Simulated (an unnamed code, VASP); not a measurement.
## RbWCl3 in two plane-wave programs

Wanted: the spread between two codes on one cell, functional and k mesh. The cell is generated by rule, not measured, and may not be a known phase. The cell is taken from a series of runs on this material, whose earlier steps may have relaxed, scaled, displaced or heated it; both programs get it as it stands.

Program: the unnamed code. Level of theory: plane waves, with VASP 6.6.1 beside it; LDA. Results are calculated unless marked as measured.

The structure was built from a prototype and need not be the compound's stable phase.

### 1. The starting structure

The structure is cubic, space group Pm-3m (No. 221). Conventional cell: a = 4.776 Å, b = 4.776 Å, c = 4.776 Å, α = 90.00°, β = 90.00°, γ = 90.00°. Rb has 12 Cl at 3.38 Å nearest. W has 6 Cl at 2.39 Å nearest. Nearest to Cl lie 2 W at 2.39 Å and 4 Rb at 3.38 Å. Farther neighbours and most contacts between anions are not listed.

Coordinates:

```
Rb W Cl
1.0
     0.00000   -4.77613    0.00000
     0.00000    0.00000    4.77613
    -4.77613    0.00000    0.00000
Rb W Cl
1 1 3
Cartesian
  0.0000 0.0000 0.0000
  -2.3881 -2.3881 2.3881
  0.0000 -2.3881 2.3881
  -2.3881 -2.3881 0.0000
  -2.3881 0.0000 2.3881
```

### 2. VASP: single point, LDA

A single point takes one fixed geometry, so differences don't come from the geometry; what else differs is listed under the comparison.

Lines of VASP's logs that name or quote its potential files are left out.

File INCAR:

```
SYSTEM = RbWCl3
ALGO     = Normal         ! electronic algorithm
EDIFF    = 1E-7           ! SCF threshold, eV
ENCUT    = 520            ! plane-wave cutoff, eV
GGA      = CA             ! functional
ISIF     = 2              ! what is computed and relaxed
ISMEAR   = 0              ! smearing method
LASPH    = .True.         ! aspherical terms in the spheres
LCHARG   = .True.         ! write CHGCAR
LELF     = .True.         ! ELF
LREAL    = .False.        ! projectors in reciprocal space
LVHAR    = .True.       
LWAVE    = .False.        ! write WAVECAR
NBANDS   = 30             ! bands
NELM     = 60             ! most SCF steps
PREC     = Accurate       ! precision mode
SIGMA    = 0.08           ! smearing width, eV
```

File POSCAR:

```
RbWCl3
1.0
    0.0000000000     -4.7761321600      0.0000000000
    0.0000000000      0.0000000000      4.7761321600
   -4.7761321600      0.0000000000      0.0000000000
Rb W Cl
1 1 3
Direct
    0.0000000000      0.0000000000      0.0000000000
    0.5000000000      0.5000000000      0.5000000000
    0.5000000000      0.5000000000      0.0000000000
    0.5000000000      0.0000000000      0.5000000000
    0.0000000000      0.5000000000      0.5000000000
```

File KPOINTS:

```
k-points
0
Gamma
  6 6 6
  0 0 0
```

Potentials, in the order of the species: Rb_sv, W_sv and Cl (LDA family, release 64).

Run with:

```
mpirun -np 1 vasp_std > vasp.out
```

Numbers of over 12 decimals in the logs are rounded to 6 here.

The log of the run:

```text
[banner, memory and clock lines left out]
POSCAR found type information on POSCAR RbW Cl
 POSCAR found :  3 types and       5 ions
 LDA part: xc-table for (Slater(with rela. corr.)+CA(PZ))
 , standard interpolation
 POSCAR, INCAR and KPOINTS ok, starting setup
 FFT: planning ... GRIDC
 FFT: planning ... GRID_SOFT
 FFT: planning ... GRID
 WAVECAR not read
 entering main loop
N       E                     dE             d eps       ncg     rms          rms(c)
DAV:   1     0.357795626670E+03    0.35780E+03   -0.23217E+04  1336   0.141E+03
DAV:   2    -0.297028094762E+01   -0.36077E+03   -0.34715E+03  1436   0.336E+02
DAV:   3    -0.252653014113E+02   -0.22295E+02   -0.21867E+02  1534   0.825E+01
DAV:   4    -0.259070051435E+02   -0.64170E+00   -0.63756E+00  1828   0.129E+01
DAV:   5    -0.259172486823E+02   -0.10244E-01   -0.10239E-01  1534   0.146E+00    0.202E+01
DAV:   6    -0.253753362277E+02    0.54191E+00   -0.18568E+00  1370   0.714E+00    0.994E+00
DAV:   7    -0.253356532197E+02    0.39683E-01   -0.10892E-01  1484   0.167E+00    0.360E+00
DAV:   8    -0.253284132851E+02    0.72399E-02   -0.12747E-02  1736   0.569E-01    0.153E-01
DAV:   9    -0.253283718414E+02    0.41444E-04   -0.66460E-04  1514   0.131E-01    0.650E-02
DAV:  10    -0.253283389035E+02    0.32938E-04   -0.17435E-04  1608   0.685E-02    0.252E-02
DAV:  11    -0.253283354519E+02    0.34516E-05   -0.78411E-06  1514   0.132E-02    0.148E-02
DAV:  12    -0.253283345449E+02    0.90702E-06   -0.56375E-06  1802   0.941E-03    0.430E-03
DAV:  13    -0.253283345960E+02   -0.51121E-07   -0.51366E-07  1506   0.268E-03
   1 F= -.25328335E+02 E0= -.25320572E+02  d E =-.155244E-01
```

OUTCAR, selected parts (step 2):

```text
 ion  position               nearest neighbor table
   1  0.000  0.000  0.000-   3 3.38   4 3.38   5 3.38   4 3.38   5 3.38   3 3.38   5 3.38   5 3.38
                             3 3.38   4 3.38   4 3.38   3 3.38   2 4.14   2 4.14   2 4.14   2 4.14
   2  0.500  0.500  0.500-   3 2.39   4 2.39   5 2.39   3 2.39   4 2.39   5 2.39   1 4.14   1 4.14
                             1 4.14   1 4.14   1 4.14   1 4.14   1 4.14   1 4.14
   3  0.500  0.500  0.000-   2 2.39   2 2.39   1 3.38   1 3.38   1 3.38   1 3.38
   4  0.500  0.000  0.500-   2 2.39   2 2.39   1 3.38   1 3.38   1 3.38   1 3.38
   5  0.000  0.500  0.500-   2 2.39   2 2.39   1 3.38   1 3.38   1 3.38   1 3.38

----------------------------------------------------------------------------------------

  volume of cell :     108.9504

  direct lattice vectors                    reciprocal lattice vectors
     0.000000000 -4.776132160  0.000000000     0.000000000 -0.209374441  0.000000000
     0.000000000  0.000000000  4.776132160     0.000000000  0.000000000  0.209374441
    -4.776132160  0.000000000  0.000000000    -0.209374441  0.000000000  0.000000000

 Following reciprocal coordinates:
            Coordinates               Weight
  0.000000  0.000000  0.000000      1.000000
  0.166667  0.000000  0.000000      6.000000
  0.333333  0.000000  0.000000      6.000000
  0.500000  0.000000  0.000000      3.000000
  0.166667  0.166667  0.000000     12.000000
  0.333333  0.166667  0.000000     24.000000
  0.500000  0.166667  0.000000     12.000000
  0.333333  0.333333  0.000000     12.000000
  0.500000  0.333333  0.000000     12.000000
  0.500000  0.500000  0.000000      3.000000
  0.166667  0.166667  0.166667      8.000000
  0.333333  0.166667  0.166667     24.000000
  0.500000  0.166667  0.166667     12.000000
  0.333333  0.333333  0.166667     24.000000
[...]
1     -68.4087      2.00000
      2     -33.0011      2.00000
      3     -33.0010      2.00000
      4     -32.9964      2.00000
      5     -22.0818      2.00000
      6     -12.1334      2.00000
      7     -11.6625      2.00000
      8     -11.6621      2.00000
      9      -6.3762      2.00000
     10      -6.3746      2.00000
     11      -6.2696      2.00000
     12      -2.8202      2.00000
     13      -1.8635      2.00000
     14      -1.3786      2.00000
     15      -1.2852      2.00000
     16      -0.6672      2.00000
     17      -0.6241      2.00000
     18       0.7257      2.00000
     19       0.7644      2.00000
     20       1.2339      2.00000
     21       5.4493      2.00000
     22       5.5680      2.00000
     23       5.9918      0.09944
     24       7.2536      0.00000
     25       9.3117      0.00000
     26       9.4912      0.00000
     27      10.2686      0.00000
     28      10.4239      0.00000
     29      11.0764      0.00000
     30      11.1953      0.00000

 k-point    15 :       0.5000    0.3333    0.1667
  band No.  band energies     occupation
      1     -68.4087      2.00000
      2     -33.0033      2.00000
      3     -33.0010      2.00000
      4     -32.9964      2.00000
      5     -22.0806      2.00000
      6     -12.0497      2.00000
      7     -11.6580      2.00000
      8     -11.6399      2.00000
      9      -6.3928      2.00000
     10      -6.3554      2.00000
     11      -6.3041      2.00000
     12      -3.1006      2.00000
     13      -1.9637      2.00000
     14      -1.5517      2.00000
     15      -1.2378      2.00000
     16      -0.8552      2.00000
     17      -0.6184      2.00000
     18       0.7214      2.00000
     19       0.7443      2.00000
     20       1.3588      2.00000
     21       5.5288      2.00000
     22       6.0075      0.05440
     23       6.3890      0.00000
     24       7.2475      0.00000
     25       9.7447      0.00000
     26       9.8345      0.00000
     27      10.2980      0.00000
     28      10.7507      0.00000
     29      10.9239      0.00000
     30      11.2081      0.00000

 k-point    16 :       0.5000    0.5000    0.1667
  band No.  band energies     occupation
      1     -68.4087      2.00000
      2     -33.0033      2.00000
      3     -33.0033      2.00000
      4     -32.9964      2.00000
      5     -22.0794      2.00000
      6     -11.9502      2.00000
      7     -11.6406      2.00000
      8     -11.6406      2.00000
      9      -6.3840      2.00000
     10      -6.3840      2.00000
     11      -6.3361      2.00000
     12      -3.3371      2.00000
     13      -2.1366      2.00000
     14      -1.7160      2.00000
     15      -1.1356      2.00000
     16      -0.8428      2.00000
     17      -0.8428      2.00000
     18       0.7436      2.00000
     19       0.7436      2.00000
     20       1.5653      2.00000
     21       6.0283      0.02193
     22       6.0283      0.02192
     23       6.7319      0.00000
     24       7.2390      0.00000
     25       9.9344      0.00000
     26      10.0690      0.00000
     27      10.4876      0.00000
     28      10.4876      0.00000
     29      11.3441      0.00000
     30      11.4194      0.00000

 k-point    17 :       0.3333    0.3333    0.3333
  band No.  band energies     occupation
      1     -68.4087      2.00000
      2     -33.0010      2.00000
      3     -33.0010      2.00000
      4     -33.0010      2.00000
      5     -22.0795      2.00000
      6     -11.9357      2.00000
      7     -11.6430      2.00000
      8     -11.6430      2.00000
      9      -6.4365      2.00000
     10      -6.4365      2.00000
     11      -6.3280      2.00000
     12      -3.1348      2.00000
     13      -1.8435      2.00000
     14      -1.8435      2.00000
     15      -1.3241      2.00000
     16      -1.0564      2.00000
     17      -1.0564      2.00000
     18       1.1376      2.00000
     19       1.1376      2.00000
     20       1.3081      2.00000
     21       5.9453      0.40974
     22       6.0892      0.00076
     23       6.0892      0.00076
     24       9.1976      0.00000
     25       9.2097      0.00000
     26       9.2097      0.00000
     27      10.2001      0.00000
     28      10.2001      0.00000
     29      10.3931      0.00000
     30      11.5524      0.00000

------------------------ aborting loop because EDIFF is reached ----------------------------------------

  FORCE on cell =-STRESS in cart. coord.  units (eV):
  Direction    XX          YY          ZZ          XY          YZ          ZX
  --------------------------------------------------------------------------------------
  augment    14.35533    14.35533    14.35533     0.00000    -0.00000     0.00000
  -------------------------------------------------------------------------------------
  Total        0.4854856      0.4854856      0.4854856      0.0000000      0.0000000      0.0000000
  in kB        7.1393376      7.1393376      7.1393376      0.0000000      0.0000000      0.0000000
  external PRESSURE =       7.1393376 kB  Pullay stress =       0.0000000 kB

 VOLUME and BASIS-vectors are now :
 -----------------------------------------------------------------------------
  energy-cutoff  :      520.00
  volume of cell :      108.95
      direct lattice vectors                 reciprocal lattice vectors
     0.000000000 -4.776132160  0.000000000     0.000000000 -0.209374441  0.000000000
     0.000000000  0.000000000  4.776132160     0.000000000  0.000000000  0.209374441
    -4.776132160  0.000000000  0.000000000    -0.209374441  0.000000000  0.000000000

 POSITION                                       TOTAL-FORCE (eV/Angst)
 -----------------------------------------------------------------------------------
      0.00000      0.00000      0.00000         0.000000      0.000000      0.000000
     -2.38807     -2.38807      2.38807         0.000000      0.000000      0.000000
      0.00000     -2.38807      2.38807         0.000000      0.000000      0.000000
     -2.38807     -2.38807      0.00000         0.000000      0.000000      0.000000
     -2.38807      0.00000      2.38807         0.000000      0.000000      0.000000
 -----------------------------------------------------------------------------------
    total drift:                               -0.000000     -0.000000      0.000000

  FREE ENERGIE OF THE ION-ELECTRON SYSTEM (eV)
  ---------------------------------------------------
  free  energy   TOTEN  =       -25.3283345960 eV

  energy  without entropy=      -25.3128102095  energy(sigma->0) =      -25.32057240

[... 3 further parts left out ...]
```

This run has no spin polarisation, so a moment on W, if there is one, isn't seen.

### 3. The unnamed code: single point, LDA

The unnamed code runs on its default PAW (the set named soft_2) files.

The same cell, functional (in two slightly different forms), mesh and smearing now go to the unnamed code, which takes its cutoff from its data sets.

File input.yaml:

```yaml
crystal:
  lattice:
    - [0.0, -4.77613216, 0.0]
    - [0.0, 0.0, 4.77613216]
    - [-4.77613216, 0.0, 0.0]
  atoms:
    - { symbol: Rb, position: [0.0, 0.0, 0.0] }
    - { symbol: W, position: [0.5, 0.5, 0.5] }
    - { symbol: Cl, position: [0.5, 0.5, 0.0] }
    - { symbol: Cl, position: [0.5, 0.0, 0.5] }
    - { symbol: Cl, position: [0.0, 0.5, 0.5] }
kpoints:
  mp_grid: { grid: [6, 6, 6] }
  band_path:
    path:
      - [[0.0, 0.0, 0.0], [0.0, 0.5, 0.0], [0.5, 0.5, 0.0], [0.0, 0.0, 0.0], [0.5, 0.5, 0.5], [0.0, 0.5, 0.0]]
      - [[0.5, 0.5, 0.5], [0.5, 0.5, 0.0]]
    npoints: 10
hamiltonian:
  xc: lda
scf:
  occupations: { method: gaussian, width: 0.08 }
  n_extra_bands: 19
  max_iter: 150
  lower_state_search: "off"
output:
  eigenvalues: true
  forces: true
  stress: true
  fatbands: true
  write_density: true
  write_potential: true
  elf: true
  volumetric_format: npy
```

Run with:

```
dft run input.yaml --threads 4 --pin off --max-ram 9216MiB --backend cpu --events-out ev --progress --plain --runs-dir out
```

The log of the run:

```text
scf.n_extra_bands = 19 over 22 filled bands (N_el = 44.0): the run solves 41 bands
Engine: dft, aarch64-unknown-linux-gnu
Pseudopotentials: kind: paw
Pseudopotential: Rb, paw, valence charge 9, recommended cutoff 420 eV (normal), Rb.paw
Pseudopotential: W, paw, valence charge 14, recommended cutoff 420 eV (normal), W.paw
Pseudopotential: Cl, paw, valence charge 7, recommended cutoff 420 eV (normal), Cl.paw
Functional definition: SPW92
  exchange = slater_x
  correlation = pw_c
Crystal: 5 atoms, lattice volume = 108.950 Å³
Basis set: ecut = 420 eV, 2103 PW (Γ)
Bands: 41, of which v1, the nominal top of the filled ones, is band 22 counted from 1 (21 counted from 0)
Symmetry: 48 space group operations
Space group: Pm-3m (ITA 221), of the structure as read, at distance tolerance 4.8e-5 Å
k-points: 20 of 216
Non-local potential: Rb, projectors of the file, l = 0: 3, l = 1: 2, l = 2: 2
Non-local potential: W, projectors of the file, l = 0: 3, l = 1: 2, l = 2: 2, l = 3: 1
Non-local potential: Cl, projectors of the file, l = 0: 2, l = 1: 2, l = 2: 2
PAW form: soft (Blöchl's): semilocal exchange-correlation on the pseudo side does not see the compensation charge
PAW frozen core: Rb, regenerated for the run's functional, and the local potential with it (the file was generated under x = pbe(κ = 0.804, μ = 0.219515), c = pbe(β = 0.066725))
PAW frozen core: W, regenerated for the run's functional, and the local potential with it (the file was generated under x = pbe(κ = 0.804, μ = 0.219515), c = pbe(β = 0.066725))
PAW frozen core: Cl, regenerated for the run's functional, and the local potential with it (the file was generated under x = pbe(κ = 0.804, μ = 0.219515), c = pbe(β = 0.066725))
PAW one-centre angular grid: Rb, 110 points (default); XC on 64 Gauss nodes
PAW one-centre angular grid: W, 590 points (default); XC on 64 Gauss nodes
PAW one-centre angular grid: Cl, 110 points (default); XC on 64 Gauss nodes
Initial density: superposition of atomic densities (neutral atoms: chi_scale 0, normalization atom), corrected by the library's trained network
Initial wavefunctions: pseudopotential atomic-orbital guess
Functional: x = slater, c = lda
SCF iter   1: F=—  HF=-16436.156492 eV  |F-HF|=—  |Δ(HF+E_count)|=         —  Δρ=7.01e-3  dr2=5.85e-2  ethr=1.77e-3  ⟨swp⟩=5.8  Hψ=4007  notcnv=0  defer=87
preconditioner: auto → LDOS  [metal: Δε(μ)=0.063 eV  Ē_g=14.771 eV  σ=0.080 eV  W_gap=0.41  n_scr=26 (ndim 8)  ℏωp=20.7 eV  f_vac=0.016  D(μ)=5.20/eV (n_scr^D=32)  β→1.0]
SCF iter   2: F=—  HF=-16436.144767 eV  |F-HF|=—  |Δ(HF+E_count)|=   1.17e-2  Δρ=2.49e-3  dr2=1.20e-2  ethr=1.33e-4  ⟨swp⟩=1.2  Hψ=985  notcnv=0  defer=148
SCF iter   3: F=—  HF=-16436.142467 eV  |F-HF|=—  |Δ(HF+E_count)|=   2.30e-3  Δρ=1.35e-3  dr2=4.42e-3  ethr=2.73e-5  ⟨swp⟩=1.0  Hψ=602  notcnv=0  defer=148
SCF iter   4: F=—  HF=-16436.141318 eV  |F-HF|=—  |Δ(HF+E_count)|=   1.15e-3  Δρ=4.74e-4  dr2=2.85e-4  ethr=1.00e-5  ⟨swp⟩=2.2  Hψ=919  notcnv=0  defer=148
SCF iter   5: F=—  HF=-16436.141222 eV  |F-HF|=—  |Δ(HF+E_count)|=   9.58e-5  Δρ=6.97e-5  dr2=6.63e-6  ethr=6.48e-7  ⟨swp⟩=2.0  Hψ=997  notcnv=0  defer=148
SCF iter   6: F=—  HF=-16436.141220 eV  |F-HF|=—  |Δ(HF+E_count)|=   1.60e-6  Δρ=1.23e-5  dr2=1.51e-7  ethr=1.51e-8  ⟨swp⟩=2.0  Hψ=1036  notcnv=0  defer=148
SCF iter   7: F=-16436.141220 eV  HF=-16436.141220 eV  |F-HF|=1.27e-9  |Δ(HF+E_count)|=   3.93e-8  Δρ=2.74e-6  dr2=5.50e-9  ethr=2.27e-10  ⟨swp⟩=15.3  Hψ=6348  notcnv=0
SCF 1 converged in 7 iterations: F = -16436.141220 eV  dr2 = 5.50e-9
  greatest PAW one-centre occupation: 1.000 electrons in one spin orbital (limit 2), on the W atom at site 1 (counted from 0), in its partial waves of l = 0
NSCF: frozen V_eff on 62 k-points
SCF converged after 7 iterations
Free energy (F): -16436.141220 eV
Harris-Foulkes:  -16436.141220 eV  (|F-HF|=1.27e-9)
Internal energy: -16436.125581 eV  (E = F + TS)
E sigma→0 (E₀):  -16436.133401 eV
Entropy (-TS):   -0.015639 eV (-3.128 meV/atom)
Fermi energy:    9.889234 eV
--- Per-component energies (eV) ---
  E_band       = -303.176726
  E_kinetic    = 1137.935449
  E_local      = -2460.495820  (includes V_loc(G=0)·N_el)
  E_nonlocal   = 277.293638
  E_hartree    = 825.608123
  E_xc         = -713.332016
  E_vxc        = -741.722653  (∫ρ·V_xc dr)
  E_paw        = -12710.993074  (= ΣΔE_a)
  E_vpaw       = -167.403270  (= ΣTr[D̂ρ^β])
  E_aug_tail   = 0.000224  (compensation charges beyond the density's cutoff)
  E_ewald      = -2793.267994
  E_core_change = 1.125887  (= ΣΔE_core)
  E_smearing   = -0.015639  (= −TS)
  E_closure    = -0.000000  (closes the sum)
  Σ components = -16436.141220   (vs F -16436.141220, Δ=0.00e0)
--- Forces (eV/Å), atoms counted from 1 ---
  atom   1  Rb     0.00000000     0.00000000     0.00000000
  atom   2  W     -0.00000000     0.00000000    -0.00000000
  atom   3  Cl    -0.00000000     0.00000000    -0.00000000
  atom   4  Cl    -0.00000000     0.00000000    -0.00000000
  atom   5  Cl    -0.00000000     0.00000000    -0.00000000
  max |Σ_I F_I| component: 8.89e-29 eV/Å
--- Stress (GPa, compression-positive) ---
        0.303228      -0.000000       0.000000
       -0.000000       0.303228       0.000000
        0.000000       0.000000       0.303228
  P = ⅓ Tr σ = 0.3032 GPa (3.032 kbar)
--- Band table (eV; the first three rows and the last of 20) ---
  k-point 0: bands = [... 18 lower, 5.1262, 5.1262, 7.7661, 7.7661, 7.7661, 9.7379, 9.7379, 11.4166, ... 15 higher]
  k-point 1: bands = [... 18 lower, 5.0029, 5.0029, 7.7900, 8.2954, 8.2954, 9.7467, 10.2733, 11.8897, ... 15 higher]
  k-point 2: bands = [... 18 lower, 4.8829, 4.8829, 7.8392, 9.3003, 9.3003, 9.7610, 10.5945, 12.8965, ... 15 higher]
  k-point 19: bands = [... 18 lower, 5.6082, 5.6082, 10.8341, 10.8341, 10.8341, 12.5792, 12.9104, 12.9104, ... 15 higher]
```

Run time: 4.7 s. Hardware: 4 threads of Arm Neoverse V2, shared host; peak memory 0.46 GiB.

The column dr2 measures how far the density is from self-consistency, as an energy; F and HF (Harris–Foulkes) agree once it is small.

### 4. Differences

Known differences besides the potentials themselves: the two LDA forms differ slightly; the cutoff is 420 eV in the unnamed code and 520 eV in VASP; VASP's log shows a relativistic correction to its local exchange, the unnamed code's none. Total energies have different zeros and are not compared.

The two programs side by side:

```csv
quantity,unnamed code,VASP,difference
pressure (GPa),0.30,0.71,-0.41
```

### 5. Summary of results

```json
{"difference in pressure (single point, LDA)": "-0.41 GPa"}
```

**Reading.** The difference in pressure is -0.41 GPa (single point, LDA), within the 1 GPa picked in this series as the mark of a large difference. Such differences can come from data sets, numerical settings and the points named under the comparisons, not from the functional's error against experiment.

[Lines on the potential files, build, host, timing and source positions are cut from VASP's logs without a mark.]

[Logs are printed without paths, hosts, clocks, repeated set-up lines and the standing remarks that a program may print on its own settings, such as how far it seeks lower states.]

[Hosts, paths, dates, database ids (printed as entryN), source tags and the programs' standing remarks are cut or masked in the printed files.]

[VASP runs that did not converge can be left out without a line of their own.]
